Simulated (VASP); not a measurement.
VASP ran on this input.

### INCAR
```
SYSTEM = Lu
PREC = Accurate
ENCUT = 400
EDIFF = 1E-6
NELM = 100
ALGO = Normal
LREAL = .FALSE.
LASPH = .TRUE.
ISMEAR = 1
SIGMA = 0.1
GGA = PE
LMAXMIX = 6
LWAVE = .FALSE.
LCHARG = .FALSE.
ISIF = 2
IBRION = 2
NSW = 40
EDIFFG = -0.01
```

### KPOINTS
```
Automatic mesh
0
Gamma
9 9 5
0 0 0
```

POSCAR:
```
Lu
1
    1.7500000000    -3.0310890000     0.0000000000
    1.7500000000     3.0310890000     0.0000000000
    0.0000000000     0.0000000000     5.5500000000
Lu
2
Selective dynamics
Direct
  0.3593708535   0.7092005750   0.2500000000 F F F
  0.6666670000   0.3333330000   0.7500000000 F F F
```

POTCAR, in this order: Lu_3 (PBE.64 set). Program: vasp_std.

What VASP printed:

File standard output:
```
 POSCAR found type information on POSCAR Lu
 POSCAR found :  1 types and       2 ions
 Reading from existing POTCAR
 Reading from existing POTCAR
 LDA part: xc-table for (Slater+PW92), standard interpolation
 POSCAR, INCAR and KPOINTS ok, starting setup
 WAVECAR not read
 entering main loop
       N       E                     dE             d eps       ncg     rms          rms(c)
DAV:   1     0.386870372791E+02    0.38687E+02   -0.79869E+03  5965   0.134E+03
DAV:   2    -0.676468785362E+01   -0.45452E+02   -0.44389E+02  5426   0.658E+02
DAV:   3    -0.878958262344E+01   -0.20249E+01   -0.19254E+01  5474   0.587E+01
DAV:   4    -0.889694814541E+01   -0.10737E+00   -0.95448E-01  5887   0.107E+01
DAV:   5    -0.890041502723E+01   -0.34669E-02   -0.34207E-02  5478   0.206E+00    0.255E+01
DAV:   6    -0.888608928367E+01    0.14326E-01   -0.36304E-02  5368   0.431E+00    0.151E+01
DAV:   7    -0.889219733587E+01   -0.61081E-02   -0.67839E-02  5177   0.566E+00    0.375E-01
DAV:   8    -0.889206716565E+01    0.13017E-03   -0.47411E-03  5275   0.992E-01    0.947E-02
DAV:   9    -0.889207844133E+01   -0.11276E-04   -0.21804E-04  5517   0.229E-01    0.301E-02
DAV:  10    -0.889207383085E+01    0.46105E-05   -0.21699E-05  5514   0.737E-02    0.325E-02
DAV:  11    -0.889207429197E+01   -0.46112E-06   -0.74325E-07  3139   0.168E-02
   1 F= -.88920743E+01 E0= -.88921597E+01  d E =-.889207E+01
 curvature:   0.00 expect dE= 0.000E+00 dE for cont linesearch  0.000E+00
 trial: gam= 0.00000 g(F)=  0.000E+00 g(S)=  0.000E+00 ort = 0.000E+00 (trialstep = 0.100E+01)
 search vector abs. value=  0.100E-09
 reached required accuracy - stopping structural energy minimisation
```

### OUTCAR
```
------------------------ aborting loop because EDIFF is reached ----------------------------------------
  FORCE on cell =-STRESS in cart. coord.  units (eV):
  Direction    XX          YY          ZZ          XY          YZ          ZX
  --------------------------------------------------------------------------------------
  Total        0.2014121      0.0976104     -0.1805330      0.1142409      0.0000000      0.0000000
  in kB        5.4807062      2.6561156     -4.9125559      3.1086540      0.0000000      0.0000000
  external PRESSURE =       1.0747553 kB  Pullay stress =       0.0000000 kB
  volume of cell :       58.88
      direct lattice vectors                 reciprocal lattice vectors
     1.750000000 -3.031089000  0.000000000     0.285714286 -0.164957215  0.000000000
     1.750000000  3.031089000  0.000000000     0.285714286  0.164957215  0.000000000
     0.000000000  0.000000000  5.550000000     0.000000000  0.000000000  0.180180180
 POSITION                                       TOTAL-FORCE (eV/Angst)
 -----------------------------------------------------------------------------------
      1.87000      1.06037      1.38750        -0.163779     -0.075616      0.000000
      1.75000     -1.01037      4.16250         0.163779      0.075616     -0.000000
 -----------------------------------------------------------------------------------
    total drift:                                0.000007     -0.000008      0.000000
  FREE ENERGIE OF THE ION-ELECTRON SYSTEM (eV)
  ---------------------------------------------------
  free  energy   TOTEN  =        -8.8920742920 eV

  energy  without entropy=       -8.8923304739  energy(sigma->0) =       -8.89215969

 reached required accuracy - stopping structural energy minimisation
```
(Selected blocks of OUTCAR.)

Question: The run ends quietly. Is anything wrong with it?

Answer: The cause: selective dynamics freezes every atom. The run ends without an error. Against the sound run, the energy per atom (σ→0) goes up by 0.005 eV/atom; the pressure rises by 0.07 GPa; the largest force rises by 0.175 eV/Å. To mend it, correct POSCAR.
### POSCAR
```
Lu
1
    1.7500000000    -3.0310890000     0.0000000000
    1.7500000000     3.0310890000     0.0000000000
    0.0000000000     0.0000000000     5.5500000000
Lu
2
Direct
  0.3593708535   0.7092005750   0.2500000000
  0.6666670000   0.3333330000   0.7500000000
```
The mended run (PBE GGA, plane waves, VASP's PBE PAW potentials (set 64)) converges, and its OSZICAR ends with
```
   5 F= -.89030196E+01 E0= -.89025444E+01  d E =-.109453E-01
```

The compound is Lu in the hcp structure. The cell was not relaxed at this level, atoms are displaced from their ideal sites.
